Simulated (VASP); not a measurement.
Calculation: PBEsol GGA, VASP's PBE PAW potentials (set 64) (plane waves; VASP).

VASP input:

### POSCAR
```
CrO
1.0
  0.0000000000   2.3671360000   2.3671360000
  2.3671360000   0.0000000000   2.3671360000
  2.3671360000   2.3671360000   0.0000000000
Cr O
1 1
Direct
  0.0000000000   0.0000000000   0.0000000000
  0.2500000000   0.2500000000   0.2500000000
```

**KPOINTS**
```
kpoints
0
Gamma
 12 12 12
```

**INCAR**
```
# general
SYSTEM  = CrO
PREC    = Accurate
ENCUT   = 520   # plane-wave cut-off (eV)
LREAL   = .FALSE.
LASPH   = .TRUE.   # aspherical one-centre terms

# electronic loop
EDIFF   = 1E-6
NELM    = 100   # most electronic steps
ALGO    = Normal   # blocked Davidson
LMAXMIX = 4

# smearing
ISMEAR  = 1
SIGMA   = 0.1   # width (eV)

# functional
GGA     = PS

# spin
ISPIN   = 2
MAGMOM  = 3.0 0.0

# ions
IBRION  = 2   # conjugate gradients
NSW     = 60
ISIF    = 3   # ions, shape and volume
EDIFFG  = -0.01   # ionic stop

# output
LWAVE   = .FALSE.
LCHARG  = .FALSE.
LORBIT  = 10
```

POTCAR, in this order: Cr_pv O (PBE.64 set). Program: vasp_std.

The run wrote:

### OSZICAR
```
...
DAV:   8    -0.173414201842E+02   -0.86028E-01   -0.64359E-01  4719   0.664E+00    0.403E+00
DAV:   9    -0.173911897182E+02   -0.49770E-01   -0.15557E-01  5055   0.349E+00    0.243E+00
DAV:  10    -0.173837236853E+02    0.74660E-02   -0.79907E-02  5083   0.299E+00    0.110E+00
DAV:  11    -0.173882673571E+02   -0.45437E-02   -0.12340E-02  4866   0.861E-01    0.438E-01
DAV:  12    -0.173905031136E+02   -0.22358E-02   -0.80107E-03  5821   0.776E-01    0.175E-01
DAV:  13    -0.173907540995E+02   -0.25099E-03   -0.15564E-03  4586   0.387E-01    0.799E-02
DAV:  14    -0.173909259292E+02   -0.17183E-03   -0.54386E-04  4964   0.196E-01    0.478E-02
DAV:  15    -0.173909585296E+02   -0.32600E-04   -0.49065E-05  5437   0.651E-02    0.348E-02
DAV:  16    -0.173909774719E+02   -0.18942E-04   -0.48603E-05  4761   0.616E-02    0.142E-02
DAV:  17    -0.173909801820E+02   -0.27101E-05   -0.11554E-05  5097   0.276E-02    0.662E-03
DAV:  18    -0.173909802280E+02   -0.46048E-07   -0.26591E-06  4723   0.135E-02
   1 F= -.17390980E+02 E0= -.17391158E+02  d E =-.173910E+02  mag=     3.4409
       N       E                     dE             d eps       ncg     rms          rms(c)
DAV:   1    -0.263036727539E+02   -0.89127E+01   -0.13428E+02  5531   0.144E+02    0.274E+01
DAV:   2    -0.187968759128E+02    0.75068E+01   -0.31098E+01  4712   0.802E+01    0.126E+01
DAV:   3    -0.179991267836E+02    0.79775E+00   -0.72018E+00  5922   0.369E+01    0.567E+00
DAV:   4    -0.177299775804E+02    0.26915E+00   -0.11104E+00  4949   0.129E+01    0.202E+00
DAV:   5    -0.176980342465E+02    0.31943E-01   -0.98524E-02  5062   0.297E+00    0.137E+00
DAV:   6    -0.176877982955E+02    0.10236E-01   -0.82469E-03  5006   0.991E-01    0.630E-01
DAV:   7    -0.176869880253E+02    0.81027E-03   -0.28547E-03  4901   0.441E-01    0.992E-02
DAV:   8    -0.176869267145E+02    0.61311E-04   -0.19963E-04  4694   0.138E-01    0.359E-02
DAV:   9    -0.176869200148E+02    0.66997E-05   -0.21450E-05  4705   0.528E-02    0.165E-02
DAV:  10    -0.176869202956E+02   -0.28084E-06   -0.18012E-06  4062   0.142E-02
   2 F= -.17686920E+02 E0= -.17686820E+02  d E =-.295940E+00  mag=     1.6877
       N       E                     dE             d eps       ncg     rms          rms(c)
DAV:   1    -0.380199388210E+02   -0.20333E+02   -0.38264E+02  5783   0.249E+02    0.569E+01
DAV:   2    -0.193215324308E+02    0.18698E+02   -0.76084E+01  5251   0.134E+02    0.161E+01
DAV:   3    -0.172163143853E+02    0.21052E+01   -0.17443E+01  5985   0.521E+01    0.887E+00
DAV:   4    -0.165391691145E+02    0.67715E+00   -0.26228E+00  4538   0.224E+01    0.311E+00
DAV:   5    -0.164290935889E+02    0.11008E+00   -0.16229E-01  4894   0.501E+00    0.142E+00
DAV:   6    -0.164257464537E+02    0.33471E-02   -0.19595E-02  4572   0.150E+00    0.640E-01
DAV:   7    -0.164266453604E+02   -0.89891E-03   -0.19460E-03  4651   0.450E-01    0.377E-01
DAV:   8    -0.164275916226E+02   -0.94626E-03   -0.29189E-04  4547   0.163E-01    0.412E-01
DAV:   9    -0.164251384449E+02    0.24532E-02   -0.16206E-03  4467   0.370E-01    0.286E-01
DAV:  10    -0.164231896867E+02    0.19488E-02   -0.45835E-03  4579   0.632E-01    0.941E-02
DAV:  11    -0.164230976979E+02    0.91989E-04   -0.60311E-04  4856   0.236E-01    0.265E-02
DAV:  12    -0.164231037383E+02   -0.60404E-05   -0.34151E-05  4432   0.579E-02    0.170E-02
DAV:  13    -0.164231006387E+02    0.30996E-05   -0.18362E-05  5078   0.382E-02    0.579E-03
DAV:  14    -0.164231006043E+02    0.34424E-07   -0.12182E-06  3040   0.111E-02
   3 F= -.16423101E+02 E0= -.16423109E+02  d E =0.967880E+00  mag=    -0.0003
       N       E                     dE             d eps       ncg     rms          rms(c)
DAV:   1    -0.332906724195E+02   -0.16868E+02   -0.33832E+02  4320   0.299E+02    0.264E+02
DAV:   2    -0.256564905197E+02    0.76342E+01   -0.15605E+02  4320   0.146E+02    0.107E+02
DAV:   3    -0.178082774776E+02    0.78482E+01   -0.24770E+01  5342   0.638E+01    0.759E+01
DAV:   4    -0.176431530429E+02    0.16512E+00   -0.24801E+00  4406   0.218E+01    0.649E+01
DAV:   5    -0.175008374326E+02    0.14232E+00   -0.11963E+00  6190   0.108E+01    0.160E+01
DAV:   6    -0.174226846628E+02    0.78153E-01   -0.13404E-01  5869   0.431E+00    0.112E+01
DAV:   7    -0.174259538147E+02   -0.32692E-02   -0.19949E-02  4796   0.130E+00    0.344E+00
DAV:   8    -0.174273373221E+02   -0.13835E-02   -0.51766E-04  4691   0.235E-01    0.341E+00
DAV:   9    -0.174180221900E+02    0.93151E-02   -0.43477E-03  5372   0.518E-01    0.222E+00
DAV:  10    -0.174164167713E+02    0.16054E-02   -0.22801E-03  4864   0.375E-01    0.640E-01
DAV:  11    -0.174161991695E+02    0.21760E-03   -0.10838E-04  4663   0.119E-01    0.567E-01
DAV:  12    -0.174154910891E+02    0.70808E-03   -0.10387E-03  5923   0.336E-01    0.154E-01
DAV:  13    -0.174154841497E+02    0.69394E-05   -0.85588E-05  4369   0.911E-02    0.878E-02
DAV:  14    -0.174154816508E+02    0.24989E-05   -0.34163E-06  5026   0.216E-02    0.434E-02
DAV:  15    -0.174154803665E+02    0.12842E-05   -0.35094E-06  4152   0.249E-02    0.492E-03
DAV:  16    -0.174154802023E+02    0.16422E-06   -0.64614E-07  2160   0.710E-03
   4 F= -.17415480E+02 E0= -.17415549E+02  d E =-.245000E-01  mag=     0.0001
       N       E                     dE             d eps       ncg     rms          rms(c)
DAV:   1    -0.217053411196E+02   -0.42899E+01   -0.78800E+01  4320   0.116E+02    0.213E+01
DAV:   2    -0.186935809777E+02    0.30118E+01   -0.28352E+01  4320   0.675E+01    0.978E+00
DAV:   3    -0.174351504963E+02    0.12584E+01   -0.63400E+00  4898   0.332E+01    0.366E+00
DAV:   4    -0.173268589746E+02    0.10829E+00   -0.41147E-01  4376   0.796E+00    0.123E+00
DAV:   5    -0.173060261743E+02    0.20833E-01   -0.51393E-02  5240   0.251E+00    0.554E-01
DAV:   6    -0.173014773084E+02    0.45489E-02   -0.10009E-02  5348   0.113E+00    0.191E-01
DAV:   7    -0.173013405999E+02    0.13671E-03   -0.10248E-03  4348   0.265E-01    0.962E-02
DAV:   8    -0.173012798950E+02    0.60705E-04   -0.25448E-04  4807   0.150E-01    0.478E-02
DAV:   9    -0.173012664326E+02    0.13462E-04   -0.61042E-05  5548   0.859E-02    0.128E-02
DAV:  10    -0.173012654615E+02    0.97103E-06   -0.38806E-06  4341   0.175E-02
   5 F= -.17301265E+02 E0= -.17301373E+02  d E =0.897148E-01  mag=     0.0001
       N       E                     dE             d eps       ncg     rms          rms(c)
DAV:   1    -0.195387544627E+02   -0.22375E+01   -0.41251E+01  4320   0.964E+01    0.120E+01
DAV:   2    -0.179167594698E+02    0.16220E+01   -0.10073E+01  4320   0.420E+01    0.560E+00
DAV:   3    -0.175202264577E+02    0.39653E+00   -0.18801E+00  5354   0.164E+01    0.331E+00
DAV:   4    -0.174504003013E+02    0.69826E-01   -0.18756E-01  4586   0.593E+00    0.994E-01
DAV:   5    -0.174422190762E+02    0.81812E-02   -0.12252E-02  4971   0.140E+00    0.276E-01
DAV:   6    -0.174417735323E+02    0.44554E-03   -0.13144E-03  4768   0.375E-01    0.663E-02
DAV:   7    -0.174417954113E+02   -0.21879E-04   -0.44579E-05  4446   0.738E-02    0.819E-02
DAV:   8    -0.174417680913E+02    0.27320E-04   -0.78086E-06  4130   0.232E-02    0.573E-02
DAV:   9    -0.174417414560E+02    0.26635E-04   -0.24766E-05  4537   0.388E-02    0.104E-02
DAV:  10    -0.174417414117E+02    0.44274E-07   -0.60255E-07  2217   0.890E-03
   6 F= -.17441741E+02 E0= -.17441806E+02  d E =-.507612E-01  mag=    -0.0000
       N       E                     dE             d eps       ncg     rms          rms(c)
DAV:   1    -0.174491898034E+02   -0.74483E-02   -0.12226E-01  4320   0.495E+00    0.725E-01
DAV:   2    -0.174442437322E+02    0.49461E-02   -0.35546E-02  4320   0.255E+00    0.361E-01
DAV:   3    -0.174424193772E+02    0.18244E-02   -0.81785E-03  4954   0.119E+00    0.166E-01
DAV:   4    -0.174422017233E+02    0.21765E-03   -0.56868E-04  4558   0.319E-01    0.495E-02
DAV:   5    -0.174421706304E+02    0.31093E-04   -0.49847E-05  5027   0.838E-02    0.126E-02
DAV:   6    -0.174421698947E+02    0.73573E-06   -0.67584E-06  4893   0.283E-02
   7 F= -.17442170E+02 E0= -.17442233E+02  d E =-.511897E-01  mag=    -0.0017
```

### OUTCAR
```
------------------------ aborting loop because EDIFF is reached ----------------------------------------
  FORCE on cell =-STRESS in cart. coord.  units (eV):
  Direction    XX          YY          ZZ          XY          YZ          ZX
  --------------------------------------------------------------------------------------
  Total       -0.0031788     -0.0031788     -0.0031788      0.0000000      0.0000000     -0.0000000
  in kB       -0.2498539     -0.2498539     -0.2498539      0.0000000      0.0000000     -0.0000000
  external PRESSURE =      -0.2498539 kB  Pullay stress =       0.0000000 kB
  volume of cell :       20.38
      direct lattice vectors                 reciprocal lattice vectors
     0.000000000  2.168129453  2.168129453    -0.230613536  0.230613536  0.230613536
     2.168129453  0.000000000  2.168129453     0.230613536 -0.230613536  0.230613536
     2.168129453  2.168129453 -0.000000000     0.230613536  0.230613536 -0.230613536
 POSITION                                       TOTAL-FORCE (eV/Angst)
 -----------------------------------------------------------------------------------
      0.00000      0.00000      0.00000         0.000000      0.000000      0.000000
      1.08406      1.08406      1.08406        -0.000000     -0.000000     -0.000000
 -----------------------------------------------------------------------------------
    total drift:                                0.000000      0.000000      0.000000
  FREE ENERGIE OF THE ION-ELECTRON SYSTEM (eV)
  ---------------------------------------------------
  free  energy   TOTEN  =       -17.4421698947 eV

  energy  without entropy=      -17.4423606905  energy(sigma->0) =      -17.44223349

 total charge

# of ion       s       p       d       tot
------------------------------------------
    1        0.285   6.350   4.399  11.035
    2        1.552   3.493   0.000   5.045
--------------------------------------------------
tot          1.837   9.844   4.399  16.080

 magnetization (x)

# of ion       s       p       d       tot
------------------------------------------
    1       -0.000  -0.000  -0.004  -0.004
    2       -0.000  -0.000   0.000  -0.000
--------------------------------------------------
tot         -0.000  -0.000  -0.004  -0.004

 reached required accuracy - stopping structural energy minimisation
```
(Selected blocks of OUTCAR.)

CONTCAR:
```
CrO
   1.00000000000000
     0.0000000000000000    2.1681294530228090    2.1681294530228090
     2.1681294530228090    0.0000000000000000    2.1681294530228090
     2.1681294530228090    2.1681294530228090   -0.0000000000000000
  Cr              O
     1     1
Direct
     0.0000000000000000    0.0000000000000000    0.0000000000000000
     0.2500000000000000    0.2500000000000000    0.2500000000000000
```

Energy and stress use the plane-wave basis of the starting cell. The moments were started parallel, and other spin orders were not tried in this run. The moment collapsed at ionic step 3, where the cell was strongly compressed, and did not return. The final cell and energy therefore belong to a higher, non-magnetic state, not to the ground state of this structure: the run ends at −17.442 eV, above the −17.687 eV of step 2, which was still magnetic.

The structure was generated: CrO was put into the zinc blende type (F-43m), which need not be its known phase. This run relaxes it. Symmetry was kept, so distortions that lower it aren't found.
